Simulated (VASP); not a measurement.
VASP runs on CeO₂ (fluorite) share one base input (PBE GGA, plane waves, VASP's PBE PAW potentials (set 64)) and change the settings named in each case.

### KPOINTS
```
Automatic
0
G
 6 6 6
0 0 0
```

### INCAR
```
SYSTEM = CeO2
PREC = Accurate
ENCUT = 520
EDIFF = 1E-6
NELM = 100
ALGO = Normal
LREAL = .FALSE.
LASPH = .TRUE.
ISMEAR = 0
SIGMA = 0.05
GGA = PE
LMAXMIX = 6
LWAVE = .FALSE.
LCHARG = .FALSE.
ISIF = 2
```

File POSCAR:
```
CeO2
1
    0.0000000000     2.7627300000     2.7328950000
    2.7624840000     0.0000000000     2.7328950000
    2.7624840000     2.7627300000     0.0000000000
Ce O
1 2
Direct
  0.0000000000   0.0000000000   0.0000000000
  0.2500000000   0.2500000000   0.2500000000
  0.7356860000   0.7643140000   0.7643140000
```

POTCAR, in this order: Ce O (PBE.64 set). Program: vasp_std.

```tsv
change	E(σ→0) (eV/atom)	largest force (eV/Å)	gap on the mesh (eV)	−TS (eV)
base run	-8.7331	0.478	1.86	0.0000
NELECT = 23.5	-9.4908	0.413	0.00	-0.0062
NELECT = 23.9	-8.8903	0.453	0.00	-0.0041
NELECT = 23.98	[?]	[?]	0.00	[?]
NELECT = 24.02	-8.6889	0.481	0.00	-0.0014
NELECT = 24.1	-8.5082	0.494	0.00	-0.0054
NELECT = 24.5	-7.5269	0.549	0.00	-0.0121
```

Fill in the missing entries.

- NELECT = 23.98, E(σ→0) (eV/atom): -8.7649
- NELECT = 23.98, largest force (eV/Å): 0.472
- NELECT = 23.98, −TS (eV): -0.0013

Charged cells carry a uniform compensating background. Their total energies depend on the arbitrary zero of the average potential, so the fall in energy as electrons are removed doesn't mean that the charged cell is more stable.

Left out are runs that ran out of time, are held back, or changed the cell or the kind of run, fixed moments of cells without a moment, rows past the twelfth, gaps on odd meshes, pressures of charged cells and columns that move by less than the noise.

The compound is CeO2 in the fluorite structure. The cell was not relaxed at this level, it is distorted from the ideal structure. The run is not spin-polarised, so no magnetic state was tried.
